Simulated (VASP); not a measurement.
## A VASP 6.6.1 single-point calculation on CaTiO3

INCAR

```
EDIFF = 1E-7
LASPH = .TRUE.
LCHARG = .FALSE.
LREAL = .FALSE.
ISIF = 2
PREC = Accurate
NELM = 77
NSW = 0
NBANDS = 28
LWAVE = .FALSE.
ENCUT = 700
IBRION = -1
SIGMA = 0.02
METAGGA = MS2
ISMEAR = -1
```

KPOINTS

```
KPOINTS created by Atomic Simulation Environment
0
Gamma
6 6 6
0 0 0
```

POSCAR

```
Ca Ti O
 1.0000000000000000
     3.8520182937000000    0.0000000000000000    0.0000000000000000
     0.0000000000000000    3.8520182937000000    0.0000000000000000
     0.0000000000000000    0.0000000000000000    3.9290586595999999
 Ca  Ti  O
   1   1   3
Cartesian
  0.0000000000000000  0.0000000000000000  0.0000000000000000
  1.9260091468500000  1.9260091468500000  1.9645293298000004
  1.9260091468500000  1.9260091468500000  0.0000000000000000
  1.9260091468500000  0.0000000000000000  1.9645293298000004
  0.0000000000000000  1.9260091468500000  1.9645293298000004
```

The recommended PBE PAW datasets give the neutral cell 40 valence electrons.

Command

```
mpirun -np 1 vasp_std
```

Task: Predict the outcome of this run.

Result: It converged. Results: gap between bands v and c on the k mesh 2.22 eV; least direct gap on the k mesh 2.75 eV; pressure -2.2 GPa. Band v is the last that the valence electrons fill when counted band by band, and c is the next.

OSZICAR

```
N       E                     dE             d eps       ncg     rms          rms(c)
DAV:   1     0.501152708820E+03    0.50115E+03   -0.23651E+04  2240   0.188E+03
DAV:   2    -0.249733400927E+02   -0.52613E+03   -0.50671E+03  2428   0.514E+02
DAV:   3    -0.908909705443E+02   -0.65918E+02   -0.65081E+02  3292   0.168E+02
DAV:   4    -0.947043029785E+02   -0.38133E+01   -0.37922E+01  3648   0.364E+01
DAV:   5    -0.948091620817E+02   -0.10486E+00   -0.10479E+00  3036   0.564E+00    0.241E+01
DAV:   6    -0.561678120023E+02    0.38641E+02   -0.46720E+01  3412   0.769E+01    0.617E+00
DAV:   7    -0.573575184356E+02   -0.11897E+01   -0.45870E+00  2780   0.158E+01    0.498E+00
DAV:   8    -0.574912571395E+02   -0.13374E+00   -0.55674E-01  3468   0.497E+00    0.240E+00
DAV:   9    -0.575599528016E+02   -0.68696E-01   -0.36228E-01  3252   0.375E+00    0.127E+00
DAV:  10    -0.575523772157E+02    0.75756E-02   -0.10882E-01  3452   0.208E+00    0.737E-01
...
DAV:  21    -0.575452554063E+02    0.62144E-06   -0.16016E-05  3048   0.226E-02    0.797E-03
DAV:  22    -0.575452572136E+02   -0.18073E-05   -0.10152E-06  2768   0.103E-02    0.270E-03
DAV:  23    -0.575452564116E+02    0.80207E-06   -0.16312E-06  3280   0.635E-03    0.304E-03
DAV:  24    -0.575452571923E+02   -0.78074E-06   -0.39464E-06  3292   0.985E-03    0.404E-03
DAV:  25    -0.575452578232E+02   -0.63090E-06   -0.49029E-07  2944   0.564E-03    0.135E-03
DAV:  26    -0.575452580386E+02   -0.21539E-06   -0.57136E-07  2836   0.407E-03    0.149E-03
DAV:  27    -0.575452581530E+02   -0.11443E-06   -0.18419E-07  2248   0.293E-03    0.790E-04
DAV:  28    -0.575452582950E+02   -0.14203E-06   -0.32862E-07  2556   0.323E-03    0.792E-04
DAV:  29    -0.575452583536E+02   -0.58602E-07   -0.11336E-07  1896   0.248E-03
   1 F= -.57545258E+02 E0= -.57545258E+02  d E =-.451256E-13
```

On sound settings PBE gives a gap of 1.83 eV on its mesh and a pressure of 1.2 GPa for the intended cell.

The VASP run behind this (5 atoms in its input) took 7.4 min of wall time on one MPI rank of Intel Xeon Platinum 8488C. The host was shared with other jobs.
